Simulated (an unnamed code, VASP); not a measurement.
# PbO: VASP beside the unnamed code, part 2 of 3

One calculation is typed for both programs; each brings its own data sets and cutoff. How far apart do they land? The cell is generated by rule, not measured, and may not be a known phase. The cell is taken from a series of runs on this material, whose earlier steps may have relaxed or scaled it; both programs get it as it stands.

VASP 6.6.1 and the unnamed code.

So far: The structure; VASP: relaxation of cell and atoms, PBEsol.

The structure was built from a prototype and need not be the compound's stable phase.

### 3. The unnamed code: relaxation of cell and atoms, PBEsol

Level of this step: the unnamed code beside VASP: Kohn-Sham DFT, plane waves, PBEsol (unnamed code).

The unnamed code runs on its default PAW (the set named soft_2) files.

The same cell, functional and mesh now go to the unnamed code, which takes its cutoff from its data sets.

Input file input.yaml:

```yaml
crystal:
  lattice:
    - [4.1715490151, 0.0, 0.0]
    - [-2.0857745076, 3.6126674202, 0.0]
    - [0.0, 0.0, 5.5944628061]
  atoms:
    - { symbol: Pb, position: [0.3333333333, 0.6666666667, 0.2281313971] }
    - { symbol: Pb, position: [0.6666666667, 0.3333333333, 0.7281313971] }
    - { symbol: O, position: [0.6666666667, 0.3333333333, 0.3105867256] }
    - { symbol: O, position: [0.3333333333, 0.6666666667, 0.8105867256] }
kpoints:
  mp_grid: { grid: [9, 9, 4] }
hamiltonian:
  xc: pbesol
scf:
  occupations: { method: fixed }
output:
  forces: true
  stress: true
  eigenvalues: true
relax:
  adjacent_minimum: "off"
  f_tol: 0.001
  max_steps: 60
  cell: { stress_tol: 0.01 }
```

Run with:

```console
> dft run input.yaml --threads 4 --pin off --max-ram 7168MiB --backend cpu --events-out ev --progress --plain --runs-dir out
```

Numbers of over 12 decimals in the logs are rounded to 6 here.

Log:

```text
Engine: dft, aarch64-unknown-linux-gnu
Pseudopotentials: kind: paw
Pseudopotential: Pb, paw, valence charge 14, recommended cutoff 420 eV (normal), Pb.paw
Pseudopotential: O, paw, valence charge 6, recommended cutoff 420 eV (normal), O.paw
Functional definition: PBEsol
  exchange = pbesol_x
  correlation = pbesol_c
Crystal: 4 atoms, lattice volume = 84.311 Å³
Basis set: ecut = 420 eV, 1645 PW (Γ), exchange–correlation on 60×60×80 points (8 copies of the dense FFT grid, shifted against one another)
Bands: 24, of which v1, the nominal top of the filled ones, is band 20 counted from 1 (19 counted from 0)
Symmetry: 12 space group operations
Space group: P63mc (ITA 186), of the structure as read, at distance tolerance 4.4e-5 Å
k-points: 36 of 324 (time reversal used)
Non-local potential: Pb, projectors of the file, l = 0: 2, l = 1: 2, l = 2: 2, l = 3: 2
Non-local potential: O, projectors of the file, l = 0: 2, l = 1: 2, l = 2: 1
PAW form: soft (Blöchl's): semilocal exchange-correlation on the pseudo side does not see the compensation charge
PAW frozen core: Pb, regenerated for the run's functional, and the local potential with it (the file was generated under x = pbe(κ = 0.804, μ = 0.219515), c = pbe(β = 0.066725))
PAW frozen core: O, regenerated for the run's functional, and the local potential with it (the file was generated under x = pbe(κ = 0.804, μ = 0.219515), c = pbe(β = 0.066725))
PAW one-centre angular grid: Pb, 590 points (default); XC on 64 Gauss nodes
PAW one-centre angular grid: O, 110 points (default); XC on 64 Gauss nodes
Initial density: superposition of atomic densities (neutral atoms: chi_scale 0, normalization atom), corrected by the library's trained network
Initial wavefunctions: pseudopotential atomic-orbital guess
Functional: x = pbesol(κ = 0.804, μ = 0.123457), c = pbesol(β = 0.046)
SCF iter   1: F=—  HF=-24630.234087 eV  |F-HF|=—  |Δ(HF+E_count)|=         —  Δρ=2.15e-2  dr2=4.05e-1  ethr=1.77e-3  ⟨swp⟩=5.0  Hψ=3240  notcnv=0  defer=68
preconditioner: auto → Resta (q_TF=auto, 2.409 Å⁻¹)  ε∞=4.0  [insulator: Δε(μ)=1.679 eV  Ē_g=14.799 eV  n_scr=22 (ndim 8)  ℏωp=25.6 eV  f_vac=0.091  ε∞_Penn≈4.0]
SCF iter   2: F=—  HF=-24630.183610 eV  |F-HF|=—  |Δ(HF+E_count)|=   5.05e-2  Δρ=1.32e-2  dr2=1.18e-1  ethr=1.01e-3  ⟨swp⟩=2.1  Hψ=1505  notcnv=0  defer=64
SCF iter   3: F=—  HF=-24630.159823 eV  |F-HF|=—  |Δ(HF+E_count)|=   2.38e-2  Δρ=1.59e-3  dr2=1.22e-3  ethr=2.95e-4  ⟨swp⟩=2.0  Hψ=1137  notcnv=0  defer=68
SCF iter   4: F=—  HF=-24630.159821 eV  |F-HF|=—  |Δ(HF+E_count)|=   1.73e-6  Δρ=5.05e-4  dr2=3.04e-4  ethr=3.05e-6  ⟨swp⟩=2.2  Hψ=1651  notcnv=0  defer=69
SCF iter   5: F=—  HF=-24630.159787 eV  |F-HF|=—  |Δ(HF+E_count)|=   3.45e-5  Δρ=7.96e-5  dr2=6.78e-6  ethr=7.61e-7  ⟨swp⟩=2.0  Hψ=1089  notcnv=0  defer=67
SCF iter   6: F=—  HF=-24630.159822 eV  |F-HF|=—  |Δ(HF+E_count)|=   3.53e-5  Δρ=2.38e-5  dr2=8.03e-7  ethr=1.70e-8  ⟨swp⟩=2.7  Hψ=1517  notcnv=0  defer=52
SCF iter   7: F=—  HF=-24630.159823 eV  |F-HF|=—  |Δ(HF+E_count)|=   8.77e-7  Δρ=1.56e-5  dr2=2.45e-7  ethr=2.50e-10  ⟨swp⟩=7.8  Hψ=4859  notcnv=0
SCF iter   8: F=-24630.159823 eV  HF=-24630.159823 eV  |F-HF|=1.60e-9  |Δ(HF+E_count)|=   4.58e-9  Δρ=1.69e-6  dr2=1.92e-9  ethr=2.50e-10  ⟨swp⟩=5.4  Hψ=3277  notcnv=0
SCF 1 converged in 8 iterations: F = -24630.159823 eV  dr2 = 1.92e-9
  greatest PAW one-centre occupation: 0.982 electrons in one spin orbital (limit 2), on the Pb atom at site 1 (counted from 0), in its partial waves of l = 2
relax step   1: F+E_penalty+E_count = -24630.15982298 eV  Δ(F+E_penalty+E_count) = +0.000e0 eV  max|allowed force component| = 5.149e-4 eV/Å  Δτ_max = 0.0000 Å  P = -0.003 GPa  Ω = 84.311 Å³  (8 SCF iters, dr2 threshold 1.00e-7 eV, accepted)
Initial density: handed on by an earlier stage of this run
Initial wavefunctions: pseudopotential atomic-orbital guess (no wavefunctions were taken with the density)
iter 1 solved again at ethr=1.29e-7 eV; its pass at ethr=3.10e-3 eV (dr2=5.15e-5 eV) is discarded
SCF iter   1: F=—  HF=-24630.159792 eV  |F-HF|=—  |Δ(HF+E_count)|=         —  Δρ=2.39e-6  dr2=4.18e-9  ethr=1.29e-7  ⟨swp⟩=3.8  Hψ=5874  notcnv=0  defer=70
eigensolver tolerance schedule: the retry pair's looser diagonalisation over-reported the residual by 12308.05 of it (diagonalisation noise at 1.05 of the residual, at the tolerance the schedule requests for it); recorded, not acted on — ethr = c·dr2/N_el stays at c = 1.0e-1
preconditioner: auto → Resta (q_TF=auto, 2.409 Å⁻¹)  ε∞=4.0  [insulator: Δε(μ)=1.795 eV  Ē_g=14.834 eV  n_scr=22 (ndim 8)  ℏωp=25.6 eV  f_vac=0.086  ε∞_Penn≈4.0]
SCF iter   2: F=—  HF=-24630.159823 eV  |F-HF|=—  |Δ(HF+E_count)|=   3.08e-5  Δρ=2.31e-6  dr2=4.14e-9  ethr=1.05e-11  ⟨swp⟩=4.1  Hψ=2319  notcnv=0  defer=68
SCF iter   3: F=—  HF=-24630.159823 eV  |F-HF|=—  |Δ(HF+E_count)|=  3.64e-10  Δρ=7.37e-7  dr2=4.33e-10  ethr=1.04e-11  ⟨swp⟩=2.0  Hψ=1056  notcnv=0  defer=68
SCF iter   4: F=—  HF=-24630.159823 eV  |F-HF|=—  |Δ(HF+E_count)|=  7.13e-10  Δρ=4.86e-7  dr2=2.40e-10  ethr=1.08e-12  ⟨swp⟩=2.0  Hψ=1167  notcnv=0  defer=68
SCF iter   5: F=—  HF=-24630.159823 eV  |F-HF|=—  |Δ(HF+E_count)|=  9.46e-11  Δρ=8.53e-8  dr2=1.16e-11  ethr=1.00e-12  ⟨swp⟩=2.0  Hψ=1095  notcnv=0  defer=68
SCF iter   6: F=-24630.159823 eV  HF=-24630.159823 eV  |F-HF|=1.09e-11  |Δ(HF+E_count)|=  2.18e-11  Δρ=2.65e-8  dr2=6.47e-13  ethr=1.00e-12  ⟨swp⟩=8.8  Hψ=5462  notcnv=0
SCF 2 converged in 6 iterations: F = -24630.159823 eV  dr2 = 6.47e-13
  greatest PAW one-centre occupation: 0.982 electrons in one spin orbital (limit 2), on the Pb atom at site 0 (counted from 0), in its partial waves of l = 2
relax step   2: F+E_penalty+E_count = -24630.15982298 eV  Δ(F+E_penalty+E_count) = -6.403e-10 eV  max|allowed force component| = 5.143e-4 eV/Å  Δτ_max = 0.0000 Å  P = -0.003 GPa  Ω = 84.311 Å³  stress off target by 4.72e-3 GPa  SCF on the basis re-selected at this cell (its energy is not comparable with the rows above)  (6 SCF iters)
basis re-selected at this cell: Δ(F+E_penalty+E_count) = -6.403e-10 eV, ΔP = -0.000 GPa vs the last step (what re-selecting the basis moved, of the pressure what is left beyond the Pulay correction that the steps carried, after the strain that the cell walked since its last selection, with what the two solves' SCF thresholds leave and, on support functions, any second-order correction that the steps lacked; it is no  [...]
SCF converged after 6 iterations
Free energy (F): -24630.159823 eV
Harris-Foulkes:  -24630.159823 eV  (|F-HF|=1.09e-11)
Internal energy: -24630.159823 eV  (E = F + TS)
E sigma→0 (E₀):  -24630.159823 eV
Fermi energy:    7.893115 eV
--- Per-component energies (eV) ---
  E_band       = -132.498570
  E_kinetic    = 921.507695
  E_local      = -3018.953199  (includes V_loc(G=0)·N_el)
  E_nonlocal   = 801.088289
  E_hartree    = 1174.865497
  E_xc         = -584.348192
  E_vxc        = -452.802220  (∫ρ·V_xc dr)
  E_paw        = -20810.331259  (= ΣΔE_a)
  E_vpaw       = -733.074899  (= ΣTr[D̂ρ^β])
  E_aug_tail   = 0.004727  (compensation charges beyond the density's cutoff)
  E_ewald      = -3114.188191
  E_core_change = 0.194809  (= ΣΔE_core)
  E_smearing   = -0.000000  (= −TS)
  E_closure    = -0.000000  (closes the sum)
  Σ components = -24630.159823   (vs F -24630.159823, Δ=0.00e0)
--- Forces (eV/Å), atoms counted from 1 ---
  atom   1  Pb    -0.00000000     0.00000000    -0.00051418
  atom   2  Pb     0.00000000    -0.00000000    -0.00051418
  atom   3  O      0.00000000    -0.00000000     0.00051435
  atom   4  O      0.00000000     0.00000000     0.00051435
  max |Σ_I F_I| component: 3.51e-7 eV/Å
--- Stress (GPa, compression-positive) ---
       -0.004720       0.000000       0.000000
        0.000000      -0.004720       0.000000
        0.000000      -0.000000       0.001158
  P = ⅓ Tr σ = -0.0028 GPa (-0.028 kbar)
--- Band table (eV; the first three rows and the last of 36) ---
  k-point 0: bands = [... 16 lower, 4.8458, 5.6171, 5.6171, 5.6418, 11.6177, 12.5284, 12.5284, 13.2250]
  k-point 1: bands = [... 16 lower, 5.2136, 5.5157, 5.5157, 6.0108, 11.3067, 12.5091, 12.5091, 12.9950]
  k-point 2: bands = [... 16 lower, 5.2511, 5.2511, 6.2323, 6.2323, 11.4038, 11.4038, 12.6351, 12.6351]
  k-point 35: bands = [... 16 lower, 5.4398, 5.4398, 7.8931, 7.8931, 9.8574, 9.8574, 11.2735, 11.2735]
--- Relaxed structure (1 steps of the walk, 1 accepted, 1 SCFs on fresh bases) ---
  F+E_penalty+E_count = -24630.15982298 eV   max|allowed force component| = 5.143e-4 eV/Å   (the final SCF, on the basis selected at the relaxed cell)
  cell:  # Å, volume = 84.3109 Å³
    - [4.171549, 2.8867595527724656e-11, 0.0]
    - [-2.085775, 3.612667, 0.0]
    - [0.0, 0.0, 5.5944628061]
  atoms:
    - { symbol: Pb, position: [0.333333, 0.666667, 0.228131] }
    - { symbol: Pb, position: [0.666667, 0.333333, 0.728131] }
    - { symbol: O, position: [0.666667, 0.333333, 0.310587] }
    - { symbol: O, position: [0.333333, 0.666667, 0.810587] }
```

Run time: 8.4 s. Hardware: 4 threads of Arm Neoverse N1, shared host.

### 4. Side by side

Known differences besides the PAW data sets themselves: fixed occupations in the unnamed code, narrow Gaussian smearing in VASP; the cutoff is 420 eV in the unnamed code and 600 eV in VASP; the unnamed code makes its cores anew for this functional, VASP keeps those of its PBE data sets; the unnamed code adds a Pulay correction to the stress that steers its cell, VASP none. Total energies have different zeros and are not compared.

Compared:

| quantity | unnamed code | VASP | difference |
| --- | --- | --- | --- |
| volume (Å³) | 84.31 | 84.24 | +0.08 % |
| edge a after relaxation, in the typed setting (Å) | 4.171 | 4.169 | +0.06 % |
| edge c after relaxation, in the typed setting (Å) | 5.595 | 5.596 | -0.04 % |

### 5. The unnamed code: relaxation of cell and atoms, PBEsol

The relaxed volume is the usual yardstick between codes: its relative difference is about their pressure difference at one cell divided by the bulk modulus. The cell compared in this pair holds 81.60 Å³, against 84.31 Å³ for the pair before.

The cell is taken from a series of runs on this material, whose earlier steps may have relaxed or scaled it; both programs get it as it stands.

input.yaml, the sections that differ from step 3:

```yaml
crystal:
  lattice:
    - [4.2390597916, 2.965e-06, 0.0]
    - [-2.1195324636, 3.6711319852, 0.0]
    - [0.0, 0.0, 5.2433493857]
  atoms:
    - { symbol: Pb, position: [0.3333333333, 0.6666666667, 0.25] }
    - { symbol: Pb, position: [0.6666666667, 0.3333333333, 0.75] }
    - { symbol: O, position: [0.6666666667, 0.3333333333, 0.25] }
    - { symbol: O, position: [0.3333333333, 0.6666666667, 0.75] }
kpoints:
  mp_grid: { grid: [10, 10, 4] }
output:
  forces: true
  stress: true
  eigenvalues: true
  write_density: true
  write_potential: true
  elf: true
  volumetric_format: npy
# hamiltonian, scf, relax: as in step 3
```

Log:

```text
[...]
Crystal: 4 atoms, lattice volume = 81.598 Å³
Basis set: ecut = 420 eV, 1595 PW (Γ), exchange–correlation on 60×60×72 points (8 copies of the dense FFT grid, shifted against one another)
Bands: 24, of which v1, the nominal top of the filled ones, is band 20 counted from 1 (19 counted from 0)
Symmetry: 24 space group operations
[...]
k-points: 42 of 400
[...]
--- Relaxed structure (1 steps of the walk, 1 accepted, 1 SCFs on fresh bases) ---
[...]
cell:  # Å, volume = 81.5978 Å³
    - [4.239060, 2.9650200211561925e-6, 0.0]
    - [-2.119532, 3.671132, 0.0]
    - [0.0, 0.0, 5.2433493857]
  atoms:
    - { symbol: Pb, position: [0.333333, 0.666667, 0.25] }
    - { symbol: Pb, position: [0.666667, 0.333333, 0.75] }
    - { symbol: O, position: [0.666667, 0.333333, 0.25] }
    - { symbol: O, position: [0.333333, 0.666667, 0.75] }
[key lines of the parts left out:]
SCF converged after 8 iterations
Free energy (F): -24630.089394 eV
Fermi energy:    8.604805 eV
P = ⅓ Tr σ = 0.0029 GPa (0.029 kbar)
```

Elapsed: 18 s, on 4 threads of Arm Neoverse N1, overloaded host.

### 6. VASP: relaxation of cell and atoms, PBEsol

The same cell, functional and mesh now go to VASP, with its own data sets and cutoff.

Input file INCAR:

```
SYSTEM = PbO
PREC = Accurate
ENCUT = 600
EDIFF = 1E-07
NELM = 120
ISMEAR = 0
SIGMA = 0.01
LREAL = .FALSE.
ALGO = Normal
GGA = PS
NBANDS = 26
LORBIT = 11
LWAVE = .FALSE.
LCHARG = .FALSE.
ISIF = 3
IBRION = 2
NSW = 80
EDIFFG = -0.005
LASPH = .TRUE.
GGA_COMPAT = .FALSE.
NELMIN = 4
EFERMI = MIDGAP
KPAR = 2
```

Input file POSCAR:

```
PbO
1.0
    4.2390600000      0.0000030000      0.0000000000
   -2.1195320000      3.6711320000      0.0000000000
    0.0000000000      0.0000000000      5.2433490000
Pb O
2 2
Direct
    0.3333331307      0.6666665759      0.2499999523
    0.6666666334      0.3333334241      0.7500000477
    0.6666666334      0.3333334241      0.2499999523
    0.3333331307      0.6666665759      0.7500000477
```

Input file KPOINTS:

```
Automatic mesh
0
Gamma
10 10 4
0 0 0
```

The projector-augmented-wave data sets are Pb_d and O (PBE family, release 64).

Run with:

```console
> mpirun -np 2 vasp_std
```

Log:

```text
[banner, memory and clock lines left out]
running    2 mpi-ranks, on    1 nodes
[...]
[... a notice as in an earlier step ...]

 LDA part: xc-table for (Slater+PW92), standard interpolation
 POSCAR, INCAR and KPOINTS ok, starting setup
[...]
entering main loop
       N       E                     dE             d eps       ncg     rms          rms(c)
DAV:   1     0.491340552137E+03    0.49134E+03   -0.22031E+04  2184   0.201E+03
DAV:   2     0.421646847595E+02   -0.44918E+03   -0.43660E+03  2232   0.492E+02
DAV:   3    -0.229673039902E+02   -0.65132E+02   -0.63127E+02  2900   0.198E+02
DAV:   4    -0.261622911047E+02   -0.31950E+01   -0.31781E+01  2618   0.454E+01
[...]
DAV:  14    -0.220763024059E+02   -0.74949E-06   -0.21577E-06  3124   0.145E-02    0.117E-03
DAV:  15    -0.220763026288E+02   -0.22283E-06   -0.21378E-07  1838   0.422E-03    0.368E-04
DAV:  16    -0.220763025937E+02    0.35040E-07   -0.67510E-08  1222   0.221E-03
   1 F= -.22076303E+02 E0= -.22076303E+02  d E =-.220763E+02
[...]
N       E                     dE             d eps       ncg     rms          rms(c)
DAV:   1    -0.220764507772E+02   -0.14815E-03   -0.46287E-03  2590   0.956E-01    0.733E-02
DAV:   2    -0.220763336653E+02    0.11711E-03   -0.49935E-04  2520   0.228E-01    0.261E-02
DAV:   3    -0.220763118939E+02    0.21771E-04   -0.72250E-05  2866   0.139E-01    0.131E-02
DAV:   4    -0.220763077518E+02    0.41422E-05   -0.22715E-05  3028   0.610E-02    0.354E-03
DAV:   5    -0.220763083180E+02   -0.56627E-06   -0.28772E-06  2960   0.216E-02    0.164E-03
DAV:   6    -0.220763083172E+02    0.83128E-09   -0.46568E-07  1978   0.104E-02
   2 F= -.22076308E+02 E0= -.22076308E+02  d E =-.572347E-05
 trial-energy change:   -0.000006  1 .order   -0.000006   -0.000013    0.000000
 step:   0.9625(harm=  0.9722)  dis= 0.00000  next Energy=   -22.076308 (dE=-0.573E-05)
 reached required accuracy - stopping structural energy minimisation
```

Parts of OUTCAR (step 6):

```text
  Total        0.0095302      0.0095302     -0.0030034      0.0000000      0.0000000      0.0000000
  in kB        0.1872272      0.1872272     -0.0590027      0.0000000      0.0000000      0.0000000
  external PRESSURE =       0.1051505 kB  Pullay stress =       0.0000000 kB

 POSITION                                       TOTAL-FORCE (eV/Angst)
 -----------------------------------------------------------------------------------
     -0.00000      2.44723      1.31034        -0.000000     -0.000000      0.000000
      2.11936      1.22362      3.93102         0.000000      0.000000      0.000000
      2.11936      1.22362      1.31034        -0.000000      0.000000     -0.000000
     -0.00000      2.44723      3.93102         0.000000     -0.000000     -0.000000
 -----------------------------------------------------------------------------------
    total drift:                                0.001868     -0.000155      0.000340

  FREE ENERGIE OF THE ION-ELECTRON SYSTEM (eV)
  ---------------------------------------------------
  free  energy   TOTEN  =       -22.0763083172 eV

  energy  without entropy=      -22.0763083172  energy(sigma->0) =      -22.07630832

[... 1 part as in an earlier step ...]

[... 3 further parts left out ...]
[key lines of the parts left out:]
E-fermi :   5.9173
```

The run keeps the 24 symmetry operations of its start, so it cannot find a distortion of lower symmetry.

### 7. Comparison

Compared:

| quantity | unnamed code | VASP | difference |
| --- | --- | --- | --- |
| volume (Å³) | 81.60 | 81.55 | +0.05 % |
| edge a after relaxation, in the typed setting (Å) | 4.239 | 4.239 | +0.01 % |
| edge c after relaxation, in the typed setting (Å) | 5.243 | 5.241 | +0.04 % |

(Part 2 of 3 ends here.)

[Lines on the potential files, build, host, timing and source positions are cut from VASP's logs without a mark.]

[Logs are printed without paths, hosts, clocks, repeated set-up lines and the standing remarks that a program may print on its own settings, such as how far it seeks lower states.]

[Hosts, paths, dates, database ids (printed as entryN), source tags and the programs' standing remarks are cut or masked in the printed files.]
